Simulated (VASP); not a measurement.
All values below come from PBE GGA with D3 dispersion (Becke-Johnson damping), VASP's PBE PAW potentials (set 64) (plane waves; VASP 6.6.1).

A VASP calculation is set up with these files.

File POSCAR:
```
CdI2 monolayer
39.136910
  0.1081241984   0.0000000000   0.0000000000
 -0.0540620992   0.0936383101   0.0000000000
  0.0000000000   0.0000000000   0.4999999943
I Cd
2 1
Cart
  0.0540621533   0.0312127388   0.2053922990
 -0.0000000541   0.0624255713   0.2946076954
  0.0540620992   0.0936383101   0.2499999972
```

INCAR:
```
ALGO = Normal
EDIFF = 1E-6
ENCUT = 400
GGA = PE
ISMEAR = 0
IVDW = 12
LASPH = .TRUE.
LCHARG = .FALSE.
LMAXMIX = 4
LORBIT = 11
LREAL = .FALSE.
LVHAR = .TRUE.
LWAVE = .FALSE.
NELM = 100
NELMIN = 4
PREC = Normal
SIGMA = 0.05
SYSTEM = CdI2 monolayer
```

**KPOINTS**
```
Automatic mesh
0
Gamma
12 12 1
0 0 0
```

POTCAR, in this order: I Cd (PBE.64 set). Program: vasp_std. Read from the step before: WAVECAR.

Q: What will the output report for the number of irreducible k-points (NKPTS), largest plane-wave count, number of space-group operations, FFT grid (NGX, NGY, NGZ)?

A: 
```yaml
number of irreducible k-points (NKPTS): 19
largest_plane_wave_count: 5536
number_of_space_group_operations: 12
FFT grid (NGX, NGY, NGZ): 24 × 24 × 96
```

The cell is a sheet with vacuum, built from CdI2 (1T layered).
